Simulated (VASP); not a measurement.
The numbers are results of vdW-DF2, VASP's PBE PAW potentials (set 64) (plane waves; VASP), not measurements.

The input files of a VASP run:

**POSCAR**
```
PdIn
6.8753860
  0.5000000191   0.0000000000   0.0000000000
  0.0000000000   0.5000000191   0.0000000000
  0.0000000000   0.0000000000   0.5000000191
In Pd
1 1
Cart
  0.2500000096   0.2500000096   0.2500000096
  0.0000000000   0.0000000000   0.0000000000
```

**INCAR**
```
# general
SYSTEM    =  PdIn
PREC      =  Accurate
ENCUT     =  520
LREAL     =  .False.
LASPH     =  .True.

# electronic loop
EDIFF     =  1E-7
NELM      =  100
ALGO      =  Normal
LMAXMIX   =  4

# smearing
ISMEAR    =  -5

# functional
GGA       =  ML
LUSE_VDW  =  .True.
AGGAC     =  0.0
ZAB_VDW   =  -1.8867

# ions
ISIF      =  2

# output
LWAVE     =  .False.
LCHARG    =  .True.
LORBIT    =  11
NEDOS     =  601
```

**KPOINTS**
```
Automatic mesh
0
Gamma
12 12 12
0 0 0
```

POTCAR, in this order: In_d Pd (PBE.64 set). Program: vasp_std.

The run wrote:

OSZICAR:
```
       N       E                     dE             d eps       ncg     rms          rms(c)
DAV:   1     0.168491334701E+03    0.16849E+03   -0.11380E+04  2541   0.189E+03
DAV:   2     0.630149462208E+01   -0.16219E+03   -0.15817E+03  2667   0.400E+02
DAV:   3    -0.146767433356E+01   -0.77692E+01   -0.77048E+01  3269   0.936E+01
DAV:   4    -0.161135133224E+01   -0.14368E+00   -0.14366E+00  2971   0.124E+01
DAV:   5    -0.161834554232E+01   -0.69942E-02   -0.69948E-02  3677   0.245E+00    0.437E+00
DAV:   6    -0.151483284974E+01    0.10351E+00   -0.15962E-01  3206   0.727E+00    0.211E+00
DAV:   7    -0.149066632295E+01    0.24167E-01   -0.57729E-02  3344   0.339E+00    0.487E-01
DAV:   8    -0.148932625654E+01    0.13401E-02   -0.39654E-03  2835   0.890E-01    0.200E-01
DAV:   9    -0.148920216897E+01    0.12409E-03   -0.61057E-04  2849   0.332E-01    0.110E-01
DAV:  10    -0.148922852493E+01   -0.26356E-04   -0.63844E-05  2898   0.108E-01    0.172E-02
DAV:  11    -0.148923025878E+01   -0.17339E-05   -0.54849E-06  2991   0.261E-02    0.427E-03
DAV:  12    -0.148922970280E+01    0.55599E-06   -0.78527E-07  2744   0.954E-03    0.184E-03
DAV:  13    -0.148922948140E+01    0.22140E-06   -0.19851E-08  1533   0.166E-03    0.320E-04
DAV:  14    -0.148922952293E+01   -0.41538E-07   -0.32489E-08  1351   0.224E-03
   1 F= -.14892295E+01 E0= -.14892295E+01  d E =0.000000E+00
```

OUTCAR:
```
------------------------ aborting loop because EDIFF is reached ----------------------------------------
  FORCE on cell =-STRESS in cart. coord.  units (eV):
  Direction    XX          YY          ZZ          XY          YZ          ZX
  --------------------------------------------------------------------------------------
  Total        0.0158856      0.0158856      0.0158856      0.0000000      0.0000000     -0.0000000
  in kB        0.6264891      0.6264891      0.6264891      0.0000000      0.0000000     -0.0000000
  external PRESSURE =       0.6264891 kB  Pullay stress =       0.0000000 kB
  volume of cell :       40.63
      direct lattice vectors                 reciprocal lattice vectors
     3.437693132  0.000000000  0.000000000     0.290892747  0.000000000  0.000000000
     0.000000000  3.437693132  0.000000000     0.000000000  0.290892747  0.000000000
     0.000000000  0.000000000  3.437693132     0.000000000  0.000000000  0.290892747
 POSITION                                       TOTAL-FORCE (eV/Angst)
 -----------------------------------------------------------------------------------
      1.71885      1.71885      1.71885         0.000000      0.000000      0.000000
      0.00000      0.00000      0.00000         0.000000      0.000000      0.000000
 -----------------------------------------------------------------------------------
    total drift:                                0.000000      0.000000      0.000000
  FREE ENERGIE OF THE ION-ELECTRON SYSTEM (eV)
  ---------------------------------------------------
  free  energy   TOTEN  =        -1.4892295229 eV

  energy  without entropy=       -1.4892295229  energy(sigma->0) =       -1.48922952

 total charge

# of ion       s       p       d       tot
------------------------------------------
    1        0.908   0.597   9.880  11.385
    2        0.380   0.286   8.672   9.338
--------------------------------------------------
tot          1.288   0.883  18.552  20.723
```
(Selected blocks of OUTCAR.)

For a metal the tetrahedron method with Blöchl corrections gives inexact stress and forces.

The compound is PdIn in the CsCl type structure. It was relaxed first, which changed the volume by +18 %. The electron count is odd and the run is not spin-polarised, which forces a metal.
